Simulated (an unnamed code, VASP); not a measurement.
**Cross-check of AlGa2As3 between VASP and the unnamed code**

One calculation is typed for both programs; each brings its own data sets. How far apart do they land? The cell is generated by rule, not measured, and may not be a known phase. The cell is taken from a series of runs on this material, whose earlier steps may have relaxed, scaled, displaced or heated it; both programs get it as it stands.

Main program and level: unnamed code; plane waves, with VASP 6.6.1 beside it; LDA.

The structure was built from a prototype and need not be the compound's stable phase.

### Step 1. Starting point

The structure is tetragonal, space group I-4m2 (No. 119). Conventional cell: a = 3.998 Å, b = 3.998 Å, c = 16.960 Å, α = 90.00°, β = 90.00°, γ = 90.00°. Al has 4 As at 2.45 Å nearest. As has 2 Ga at 2.45 Å and 2 Al at 2.45 Å nearest. Nearest to As lie 4 Ga at 2.45 Å. Ga has 4 As at 2.45 Å nearest. Farther neighbours are not listed.

### Step 2. The unnamed code: single point, LDA

The unnamed code runs on its default PAW (the set named soft_2) files.

A single point takes one fixed geometry, so differences don't come from the geometry; what else differs is listed under the comparison.

Input file input.yaml:

```yaml
crystal:
  lattice:
    - [2.82667, 2.82667, 0.0]
    - [-2.82667, 2.82667, 0.0]
    - [2.82667, 0.0, 8.48]
  atoms:
    - { symbol: Al, position: [0.0, 0.0, 0.0] }
    - { symbol: As, position: [0.416667, 0.083333, 0.166667] }
    - { symbol: As, position: [0.75, 0.75, 0.5] }
    - { symbol: As, position: [0.083333, 0.416667, 0.833333] }
    - { symbol: Ga, position: [0.333333, 0.666667, 0.333333] }
    - { symbol: Ga, position: [0.666667, 0.333333, 0.666667] }
kpoints:
  mp_grid: { grid: [6, 6, 6] }
hamiltonian:
  xc: lda
scf:
  occupations: { method: gaussian, width: 0.1 }
output:
  forces: true
  stress: true
  eigenvalues: true
```

The run is started by

```bash
$ dft run input.yaml --threads 4 --pin off --max-ram 14336MiB --backend cpu --events-out ev --progress --plain --runs-dir out
```

Numbers of over 12 decimals in the logs are rounded to 6 here.

The program printed:

```text
Warning: the atoms were moved onto the symmetric positions of the space group found under crystal.symmetry.tolerance 1.0e-5 (fractional; no operation is sought that the atoms, as they stand in a round, miss by more than twice it, and no atom is moved by as much as it), and the run uses the moved positions. Before a round's move an operation carried an atom to 5.65e-6 Å from where it should land, the largest such dist [...]
Engine: dft, aarch64-unknown-linux-gnu
Pseudopotentials: kind: paw
Pseudopotential: Al, paw, valence charge 3, recommended cutoff 420 eV (normal), Al.paw
Pseudopotential: As, paw, valence charge 15, recommended cutoff 420 eV (normal), As.paw
Pseudopotential: Ga, paw, valence charge 13, recommended cutoff 420 eV (normal), Ga.paw
Functional definition: SPW92
  exchange = slater_x
  correlation = pw_c
Crystal: 6 atoms, lattice volume = 135.511 Å³
Basis set: ecut = 420 eV, 2625 PW (Γ)
Bands: 45, of which v1, the nominal top of the filled ones, is band 37 counted from 1 (36 counted from 0)
Symmetry: 8 space group operations
Space group: I-4m2 (ITA 119), of the structure as read, at distance tolerance 5.1e-5 Å
k-points: 30 of 216 (time reversal used)
Non-local potential: Al, projectors of the file, l = 0: 2, l = 1: 2, l = 2: 1
Non-local potential: As, projectors of the file, l = 0: 2, l = 1: 2, l = 2: 3, l = 3: 1
Non-local potential: Ga, projectors of the file, l = 0: 2, l = 1: 2, l = 2: 3, l = 3: 1
PAW form: soft (Blöchl's): semilocal exchange-correlation on the pseudo side does not see the compensation charge
PAW frozen core: Al, regenerated for the run's functional, and the local potential with it (the file was generated under x = pbe(κ = 0.804, μ = 0.219515), c = pbe(β = 0.066725))
PAW frozen core: As, regenerated for the run's functional, and the local potential with it (the file was generated under x = pbe(κ = 0.804, μ = 0.219515), c = pbe(β = 0.066725))
PAW frozen core: Ga, regenerated for the run's functional, and the local potential with it (the file was generated under x = pbe(κ = 0.804, μ = 0.219515), c = pbe(β = 0.066725))
PAW one-centre angular grid: Al, 110 points (default); XC on 64 Gauss nodes
PAW one-centre angular grid: As, 590 points (default); XC on 64 Gauss nodes
PAW one-centre angular grid: Ga, 590 points (default); XC on 64 Gauss nodes
Initial density: superposition of atomic densities (neutral atoms: chi_scale 0, normalization atom), corrected by the library's trained network
Initial wavefunctions: pseudopotential atomic-orbital guess
Functional: x = slater, c = lda
SCF iter   1: F=—  HF=-22250.039904 eV  |F-HF|=—  |Δ(HF+E_count)|=         —  Δρ=4.69e-3  dr2=2.34e-2  ethr=1.77e-3  ⟨swp⟩=6.6  Hψ=5147  notcnv=0
preconditioner: auto → Resta (q_TF=auto, 2.467 Å⁻¹)  ε∞=3.5  [insulator: Δε(μ)=0.713 eV  Ē_g=13.386 eV  σ=0.100 eV  W_gap=1.00  n_scr=42 (ndim 8)  ℏωp=21.2 eV  f_vac=0.052  D(μ)=0.00/eV (n_scr^D=0)  ε∞_Penn≈3.5]
SCF iter   2: F=—  HF=-22250.031647 eV  |F-HF|=—  |Δ(HF+E_count)|=   8.26e-3  Δρ=2.69e-3  dr2=5.37e-3  ethr=3.16e-5  ⟨swp⟩=1.2  Hψ=1675  notcnv=0  defer=1
SCF iter   3: F=—  HF=-22250.031079 eV  |F-HF|=—  |Δ(HF+E_count)|=   5.68e-4  Δρ=6.48e-4  dr2=6.65e-4  ethr=7.26e-6  ⟨swp⟩=2.0  Hψ=1594  notcnv=0
automatic band count: iteration 3 solves 44 bands in place of 45: the levels show a gap, and the empty bands left out lie too high to hold charge; the band table lists the bands solved (type scf.n_extra_bands for more)
SCF iter   4: F=—  HF=-22250.030893 eV  |F-HF|=—  |Δ(HF+E_count)|=   1.86e-4  Δρ=2.48e-4  dr2=8.23e-5  ethr=8.99e-7  ⟨swp⟩=2.0  Hψ=1943  notcnv=0
SCF iter   5: F=—  HF=-22250.030865 eV  |F-HF|=—  |Δ(HF+E_count)|=   2.79e-5  Δρ=9.06e-5  dr2=1.17e-5  ethr=1.11e-7  ⟨swp⟩=2.0  Hψ=1696  notcnv=0
SCF iter   6: F=—  HF=-22250.030869 eV  |F-HF|=—  |Δ(HF+E_count)|=   3.38e-6  Δρ=1.82e-5  dr2=7.51e-7  ethr=1.58e-8  ⟨swp⟩=2.6  Hψ=2110  notcnv=0
SCF iter   7: F=-22250.030868 eV  HF=-22250.030868 eV  |F-HF|=5.55e-8  |Δ(HF+E_count)|=   1.06e-7  Δρ=6.92e-6  dr2=7.94e-8  ethr=1.35e-10  ⟨swp⟩=8.8  Hψ=6094  notcnv=0
SCF 1 converged in 7 iterations: F = -22250.030868 eV  dr2 = 7.94e-8
  greatest PAW one-centre occupation: 0.999 electrons in one spin orbital (limit 2), on the As atom at site 2 (counted from 0), in its partial waves of l = 2
SCF converged after 7 iterations
Free energy (F): -22250.030868 eV
Harris-Foulkes:  -22250.030868 eV  (|F-HF|=5.55e-8)
Internal energy: -22250.030868 eV  (E = F + TS)
E sigma→0 (E₀):  -22250.030868 eV
Fermi energy:    7.679898 eV
--- Per-component energies (eV) ---
  E_band       = -927.804400
  E_kinetic    = 567.838113
  E_local      = -10527.538957  (includes V_loc(G=0)·N_el)
  E_nonlocal   = -1131.028706
  E_hartree    = 5350.933530
  E_xc         = -414.175886
  E_vxc        = -385.763690  (∫ρ·V_xc dr)
  E_paw        = -9531.273493  (= ΣΔE_a)
  E_vpaw       = -153.198599  (= ΣTr[D̂ρ^β])
  E_aug_tail   = -0.000286  (compensation charges beyond the density's cutoff)
  E_ewald      = -6574.523551
  E_core_change = 9.738367  (= ΣΔE_core)
  E_smearing   = -0.000000  (= −TS)
  E_closure    = -0.000000  (closes the sum)
  Σ components = -22250.030868   (vs F -22250.030868, Δ=0.00e0)
--- Forces (eV/Å), atoms counted from 1 ---
  atom   1  Al     0.00000000    -0.00000000    -0.00000000
  atom   2  As    -0.00000000     0.00000000     0.02226185
  atom   3  As    -0.00000000     0.00000000     0.00000000
  atom   4  As    -0.00000000     0.00000000    -0.02226185
  atom   5  Ga     0.00000000    -0.00000000     0.04050399
  atom   6  Ga     0.00000000    -0.00000000    -0.04050399
  max |Σ_I F_I| component: 3.77e-16 eV/Å
--- Stress (GPa, compression-positive) ---
       -1.458203      -0.000000      -0.000000
       -0.000000      -1.458203       0.000000
       -0.000000       0.000000      -1.714130
  P = ⅓ Tr σ = -1.5435 GPa (-15.435 kbar)
--- Band table (eV; the first three rows and the last of 30) ---
  k-point 0: bands = [... 33 lower, 5.2676, 7.2778, 7.3071, 7.3071, 8.0430, 8.8122, 9.1374, 9.9379, ... 3 higher]
  k-point 1: bands = [... 33 lower, 5.5398, 6.6334, 7.1651, 7.1651, 8.6421, 8.7296, 9.3063, 9.6064, ... 3 higher]
  k-point 2: bands = [... 33 lower, 5.9212, 5.9212, 6.8173, 6.8173, 8.6555, 9.1052, 9.4250, 9.9403, ... 3 higher]
  k-point 29: bands = [... 33 lower, 4.3772, 4.4665, 4.6657, 4.6919, 8.8745, 9.2125, 9.5357, 10.0645, ... 3 higher]
```

It took 4.4 s on 4 threads of Arm Neoverse V1, shared host; peak memory 0.47 GiB.

Reading the cycles: dr2 is the Hartree energy of the density residual (eV), the measure of convergence; HF is the Harris–Foulkes estimate of the energy, which meets the free energy F at convergence.

The run ends at a pressure of -1.54 GPa, with forces up to 0.041 eV/Å.

### Step 3. VASP: single point, LDA

The same cell, functional (in two slightly different forms), mesh and smearing now go to VASP, with its own data sets.

Lines of VASP's logs that name or quote its potential files are left out.

Input file INCAR:

```
SYSTEM = AlGa2As3
PREC = Accurate
ENCUT = 500
EDIFF = 1E-06
NELM = 120
ISMEAR = 0
SIGMA = 0.1
LREAL = .FALSE.
ALGO = Normal
GGA = PW92
NBANDS = 28
LORBIT = 11
LWAVE = .FALSE.
LCHARG = .FALSE.
ISIF = 2
LASPH = .TRUE.
GGA_COMPAT = .FALSE.
EFERMI = MIDGAP
KPAR = 2
```

Input file POSCAR:

```
AlGa2As3
1.0
    2.8266700000      2.8266700000      0.0000000000
   -2.8266700000      2.8266700000      0.0000000000
    2.8266700000      0.0000000000      8.4800000000
Al As Ga
1 3 2
Direct
    0.0000000000      0.0000000000      0.0000000000
    0.4166665000      0.0833335000      0.1666670000
    0.7500000000      0.7500000000      0.5000000000
    0.0833335000      0.4166665000      0.8333330000
    0.3333335000      0.6666665000      0.3333330000
    0.6666665000      0.3333335000      0.6666670000
```

Input file KPOINTS:

```
Automatic mesh
0
Gamma
6 6 6
0 0 0
```

The projector-augmented-wave data sets are Al, As and Ga_d (LDA family, release 64).

The run is started by

```bash
$ mpirun -np 2 vasp_std
```

The program printed:

```text
[banner, memory and clock lines left out]
running    2 mpi-ranks, on    1 nodes
 distrk:  each k-point on    1 cores,    2 groups
 distr:  one band on    1 cores,    1 groups

 POSCAR found type information on POSCAR AlAsGa
 POSCAR found :  3 types and       6 ions
|                                                                             |
|               ----> ADVICE to this user running VASP <----                  |
|                                                                             |
|     You enforced a specific xc type in the INCAR file but a different       |
|     [... a line on the potential file left out ...]
|     I HOPE YOU KNOW WHAT YOU ARE DOING!                                     |
|                                                                             |

 LDA part: xc-table for (Slater(with rela. corr.)+PW92), standard interpolation
 POSCAR, INCAR and KPOINTS ok, starting setup
 FFT: planning ... GRIDC
 FFT: planning ... GRID_SOFT
 FFT: planning ... GRID
 WAVECAR not read
 entering main loop
       N       E                     dE             d eps       ncg     rms          rms(c)
DAV:   1     0.305322790093E+03    0.30532E+03   -0.19159E+04  1712   0.187E+03
DAV:   2     0.908666081217E+01   -0.29624E+03   -0.28673E+03  1884   0.452E+02
DAV:   3    -0.287736827274E+02   -0.37860E+02   -0.36874E+02  1948   0.130E+02
DAV:   4    -0.304708799356E+02   -0.16972E+01   -0.16901E+01  2116   0.278E+01
DAV:   5    -0.305135393725E+02   -0.42659E-01   -0.42627E-01  2212   0.416E+00    0.540E+00
DAV:   6    -0.298748967017E+02    0.63864E+00   -0.99804E-01  2436   0.118E+01    0.304E+00
DAV:   7    -0.297412481855E+02    0.13365E+00   -0.56227E-01  1948   0.341E+00    0.902E-01
DAV:   8    -0.297330955183E+02    0.81527E-02   -0.68514E-02  2128   0.308E+00    0.221E-01
DAV:   9    -0.297327113878E+02    0.38413E-03   -0.69921E-03  2480   0.125E+00    0.781E-02
DAV:  10    -0.297327216118E+02   -0.10224E-04   -0.56727E-04  1952   0.196E-01    0.332E-02
DAV:  11    -0.297327452580E+02   -0.23646E-04   -0.76297E-05  2308   0.488E-02    0.140E-02
DAV:  12    -0.297327448628E+02    0.39518E-06   -0.77476E-06  1964   0.176E-02
   1 F= -.29732745E+02 E0= -.29732745E+02  d E =-.239474E-09
```

Hardware: 2 MPI ranks of AMD EPYC 7R43 (Zen 3), shared host.

OUTCAR, selected parts (step 3):

```text
ion  position               nearest neighbor table
   1  0.000  0.000  0.000-   2 2.45   4 2.45   4 2.45   2 2.45
   2  0.417  0.083  0.167-   5 2.45   5 2.45   1 2.45   1 2.45
   3  0.750  0.750  0.500-   5 2.45   6 2.45   5 2.45   6 2.45
   4  0.083  0.417  0.833-   6 2.45   6 2.45   1 2.45   1 2.45
   5  0.333  0.667  0.333-   2 2.45   2 2.45   3 2.45   3 2.45
   6  0.667  0.333  0.667-   4 2.45   4 2.45   3 2.45   3 2.45

  LATTYP: Found a body centered tetragonal cell.
 ALAT       =     3.9975150504
 C/A-ratio  =     4.2426356840

 Subroutine GETGRP returns: Found  8 space group operations
 (whereof  8 operations were pure point group operations)

The static configuration has the point symmetry D_2d.

 Found     30 irreducible k-points:

   k-points           NKPTS =     30   k-points in BZ     NKDIM =     30   number of bands    NBANDS=     28

   dimension x,y,z NGX =    30 NGY =   30 NGZ =   70
   dimension x,y,z NGXF=    60 NGYF=   60 NGZF=  140

   ENCUT  =  500.0 eV  36.75 Ry    6.06 a.u.   7.29  7.29 16.30*2*pi/ulx,y,z

   NELECT =      44.0000    total number of electrons

 k-points in reciprocal lattice and weights: Automatic mesh
   0.00000000  0.00000000  0.00000000       0.005
   0.16666667  0.00000000  0.00000000       0.037
   0.33333333  0.00000000  0.00000000       0.037
   0.50000000  0.00000000 -0.00000000       0.019
   0.16666667  0.16666667  0.00000000       0.019
   0.33333333  0.16666667  0.00000000       0.074
   0.50000000  0.16666667  0.00000000       0.074
  -0.33333333  0.16666667  0.00000000       0.074
  -0.16666667  0.16666667  0.00000000       0.037
[...]
-0.16666667  0.16666667  0.33333333       0.019
   0.00000000  0.00000000  0.50000000       0.005

 average (electrostatic) potential at core
       1 -74.6081       2 -53.4593       3 -53.6268       4 -53.4593       5 -67.3939
       6 -67.3939

 E-fermi :   4.2069

 k-point     1 :       0.0000    0.0000    0.0000
  band No.  band energies     occupation
    ...
     18       1.7696      2.00000
     19       1.7696      2.00000
     20       3.7865      2.00000
     21       3.8155      2.00000
     22       3.8155      2.00000
     23       4.5891      0.00000
     24       5.3135      0.00000
     25       5.6401      0.00000
     26       6.4436      0.00000
     27       6.5282      0.00000
    ...

 k-point     2 :       0.1667    0.0000    0.0000
  band No.  band energies     occupation
    ...
     18       1.7510      2.00000
     19       1.8847      2.00000
     20       2.0243      2.00000
     21       3.2404      2.00000
     22       3.6889      2.00000
     23       5.7004      0.00000
     24       5.9217      0.00000
     25       6.2747      0.00000
     26       7.4106      0.00000
     27       7.6408      0.00000
    ...

 k-point     3 :       0.3333    0.0000    0.0000
  band No.  band energies     occupation
    ...
     18       2.0392      2.00000
     19       2.1257      2.00000
     20       2.1258      2.00000
     21       2.5020      2.00000
     22       3.3046      2.00000
     23       5.8571      0.00000
     24       6.1172      0.00000
     25       6.5311      0.00000
     26       8.0823      0.00000
     27       8.4320      0.00000
    ...

  Total       -0.9828952     -0.9828952     -1.1961725      0.0000000      0.0000000     -0.0000000
  in kB      -11.6209522    -11.6209522    -14.1425702      0.0000000      0.0000000     -0.0000000
  external PRESSURE =     -12.4614915 kB  Pullay stress =       0.0000000 kB

  energy-cutoff  :      500.00
  volume of cell :      135.51
      direct lattice vectors                 reciprocal lattice vectors
     2.826670000  2.826670000  0.000000000     0.176886584  0.176886584 -0.058962264
    -2.826670000  2.826670000  0.000000000    -0.176886584  0.176886584  0.058962264
     2.826670000  0.000000000  8.480000000     0.000000000  0.000000000  0.117924528

 POSITION                                       TOTAL-FORCE (eV/Angst)
 -----------------------------------------------------------------------------------
      0.00000      0.00000      0.00000         0.000000      0.000000      0.000000
      1.41333      1.41334      1.41334         0.000000     -0.000000      0.023658
      1.41334      4.24001      4.24000         0.000000     -0.000000      0.000000
      1.41334      1.41334      7.06666        -0.000000     -0.000000     -0.023658
      0.00000      2.82667      2.82666        -0.000000     -0.000000      0.042016
      2.82667      2.82667      5.65334         0.000000     -0.000000     -0.042016
 -----------------------------------------------------------------------------------
    total drift:                               -0.000000     -0.000006      0.000001

  FREE ENERGIE OF THE ION-ELECTRON SYSTEM (eV)
  ---------------------------------------------------
  free  energy   TOTEN  =       -29.7327448628 eV

  energy  without entropy=      -29.7327448625  energy(sigma->0) =      -29.73274486

 total charge
# of ion       s       p       d       tot
------------------------------------------
    1        0.414   0.379   0.000   0.793
    2        1.210   1.644   0.028   2.881
    3        1.217   1.596   0.031   2.844
    4        1.210   1.644   0.028   2.881
    5        0.891   0.804   9.994  11.689
    6        0.891   0.804   9.994  11.689
--------------------------------------------------
tot          5.833   6.870  20.074  32.778

[... 3 further parts left out ...]
```

The run ends at a pressure of -1.25 GPa, with forces up to 0.042 eV/Å.

### Step 4. Comparison

Known differences besides the potentials themselves: the data sets hold 74 valence electrons in the unnamed code (on its default PAW (the set named soft_2) files) and 44 in VASP; the cutoff is 420 eV in the unnamed code and 500 eV in VASP; VASP's log shows a relativistic correction to its local exchange, the unnamed code's none. Total energies have different zeros and are not compared.

The two programs side by side:

```csv
quantity,unnamed code,VASP,difference
pressure (GPa),-1.54,-1.25,-0.30
gap on the k mesh (eV),0.736,0.774,-0.038
```

A gap on the mesh is an upper bound, since the band edges may lie between its points.

### Step 5. What came out

| Property | Result |
| --- | --- |
| difference in gap on the k mesh (single point, LDA) | -0.038 eV |

**Reading.** The difference in gap on the k mesh is -0.038 eV (single point, LDA), within the 0.08 eV picked in this series as the mark of a large difference. The data sets hold unlike numbers of valence electrons (74 in the unnamed code and 44 in VASP), so part of the differences may come from the potentials. Such differences can come from data sets, numerical settings and the points named under the comparisons, not from the functional's error against experiment.

[Lines on the potential files, build, host, timing and source positions are cut from VASP's logs without a mark.]

[Logs are printed without paths, hosts, clocks, repeated set-up lines and the standing remarks that a program may print on its own settings, such as how far it seeks lower states.]

[Hosts, paths, dates, database ids (printed as entryN), source tags and the programs' standing remarks are cut or masked in the printed files.]

[VASP runs that did not converge can be left out without a line of their own.]
